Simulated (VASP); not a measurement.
```yaml
crystal:
  lattice:
    - [0.00000, 1.89356, 1.89356]
    - [1.89356, 0.00000, 1.89356]
    - [1.89356, 1.89356, 0.00000]
  atoms:
    - { symbol: Ru, position: [0.00000, 0.00000, 0.00000] }
```

The numbers are results of r2SCAN meta-GGA with spin-orbit coupling, VASP's PBE PAW potentials (set 64) (plane waves; VASP), not measurements. Run with 400 eV cut-off, 15×15×15 Γ-centred mesh, Gaussian smearing of 0.050 eV, potentials Ru_pv.

### Question
What does the run give for the energy per atom (σ→0), band gap (over mesh and band path) with the smallest direct gap where there is one?

### Answer

```json
{
  "band gap (over mesh and band path)": "none (metal, semimetal or under 0.01 eV)",
  "energy per atom (σ→0)": "-2454.5 kJ/mol of atoms"
}
```

The absolute energy has meaning only against runs of the same code, potentials and settings.

The structure comes from a computed database's Ru entry (Fm-3m); how it stands against other phases isn't given here. It was relaxed first.
